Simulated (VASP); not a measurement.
These are LDA (Ceperley-Alder, Perdew-Zunger), VASP's LDA PAW potentials (set 64) (plane waves; VASP 6.6.1) values from a deliberately coarse run, whose energy and stress are dominated by the low cut-off, not by the functional.

VASP ran on this input.

INCAR:
```
SYSTEM = ZnS
PREC = Accurate
ENCUT = 150
EDIFF = 1E-6
NELM = 100
ALGO = Normal
LREAL = .FALSE.
LASPH = .TRUE.
ISMEAR = -1
SIGMA = 0.5
LMAXMIX = 4
LWAVE = .FALSE.
LCHARG = .FALSE.
ISIF = 2
```

### POSCAR
```
ZnS
1
    3.8806920000     0.0000000000     0.0000000000
   -1.9403460000     3.3607780000     0.0000000000
    0.0000000000     0.0000000000    19.0355040000
Zn S
6 6
Direct
  0.3333330000   0.6666670000   0.8332600000
  0.6666670000   0.3333330000   0.3332600000
  0.6666670000   0.3333330000   0.6668600000
  0.3333330000   0.6666670000   0.1668600000
  0.0000000000   0.0000000000   0.4999400000
  0.0000000000   0.0000000000   0.9999400000
  0.3333330000   0.6666670000   0.9581200000
  0.6666670000   0.3333330000   0.4581200000
  0.6666670000   0.3333330000   0.7917100000
  0.3333330000   0.6666670000   0.2917100000
  0.0000000000   0.0000000000   0.6251100000
  0.0000000000   0.0000000000   0.1251100000
```

### KPOINTS
```
K-points
0
gamma
 2 2 2
```

POTCAR, in this order: Zn S (LDA.64 set). Program: vasp_std.

Output

File OSZICAR:
```
       N       E                     dE             d eps       ncg     rms          rms(c)
DAV:   1     0.357838011241E+03    0.35784E+03   -0.26063E+04   512   0.654E+02
DAV:   2    -0.159029190708E+01   -0.35943E+03   -0.34656E+03   576   0.194E+02
DAV:   3    -0.229610118614E+02   -0.21371E+02   -0.21088E+02   576   0.459E+01
DAV:   4    -0.232811573991E+02   -0.32015E+00   -0.31962E+00   584   0.595E+00
DAV:   5    -0.232863455149E+02   -0.51881E-02   -0.51866E-02   600   0.653E-01    0.526E+01
DAV:   6    -0.324040151718E+01    0.20046E+02   -0.78055E+01   512   0.901E+01    0.268E+01
DAV:   7    -0.486144836668E+01   -0.16210E+01   -0.23618E+01   560   0.161E+01    0.155E+01
DAV:   8    -0.438247462656E+01    0.47897E+00   -0.20903E+00   528   0.774E+00    0.190E+00
DAV:   9    -0.439690548782E+01   -0.14431E-01   -0.19136E-01   560   0.131E+00    0.237E+00
DAV:  10    -0.439679701199E+01    0.10848E-03   -0.58984E-03   592   0.320E-01    0.324E+00
DAV:  11    -0.439656649974E+01    0.23051E-03   -0.42135E-03   568   0.205E-01    0.844E-01
DAV:  12    -0.439651528119E+01    0.51219E-04   -0.23897E-04   592   0.587E-02    0.456E-01
DAV:  13    -0.439641985680E+01    0.95424E-04   -0.81171E-05   496   0.278E-02    0.356E-01
DAV:  14    -0.439639604861E+01    0.23808E-04   -0.15634E-05   544   0.109E-02    0.291E-01
DAV:  15    -0.439633052629E+01    0.65522E-04   -0.13554E-04   552   0.332E-02    0.951E-02
DAV:  16    -0.439632665582E+01    0.38705E-05   -0.41175E-05   592   0.171E-02    0.154E-02
DAV:  17    -0.439632632007E+01    0.33576E-06   -0.64845E-07   312   0.296E-03
   1 F= -.43963263E+01 E0= -.36027260E+01  d E =-.158720E+01
```

File OUTCAR:
```
------------------------ aborting loop because EDIFF is reached ----------------------------------------
  FORCE on cell =-STRESS in cart. coord.  units (eV):
  Direction    XX          YY          ZZ          XY          YZ          ZX
  --------------------------------------------------------------------------------------
  Total     -349.6052492   -349.6052791   -366.3127162      0.0000000      0.0000000      0.0000000
  in kB    -2256.1872792  -2256.1874721  -2364.0093857      0.0000000      0.0000000      0.0000000
  external PRESSURE =   -2292.1280457 kB  Pullay stress =       0.0000000 kB
  volume of cell :      248.26
      direct lattice vectors                 reciprocal lattice vectors
     3.880692000  0.000000000  0.000000000     0.257686000  0.148775075  0.000000000
    -1.940346000  3.360778000  0.000000000     0.000000000  0.297550151  0.000000000
     0.000000000  0.000000000 19.035504000     0.000000000  0.000000000  0.052533413
  FREE ENERGIE OF THE ION-ELECTRON SYSTEM (eV)
  ---------------------------------------------------
  free  energy   TOTEN  =        -4.3963263201 eV

  energy  without entropy=       -2.8091257303  energy(sigma->0) =       -3.60272603
```
(Selected blocks of OUTCAR.)

A cut-off of 150 eV is far too low for Zn and S (the base run uses 300 eV): the total energy is far from converged, and the huge negative pressure is an artefact of the small basis (Pulay stress), which would pull a relaxed volume low. The 0.5 eV smearing also spreads electrons across the gap, hence the 1.59 eV between the free energy and the energy without entropy.

The structure comes from a computed database's ZnS entry; how it stands against other phases isn't given here. The cell was not relaxed at this level. The k-mesh is coarse (spacing up to 0.93 per Å, 2π included), so the numbers may not be converged in that either. The run is one of a series of settings (ENCUT = 150, GGA removed, ISMEAR = -1, SIGMA = 0.5, KPOINTS 2×2×2 Γ-centred mesh, POTCAR Zn S (LDA.64 set) against the base run), some of them coarse on purpose.
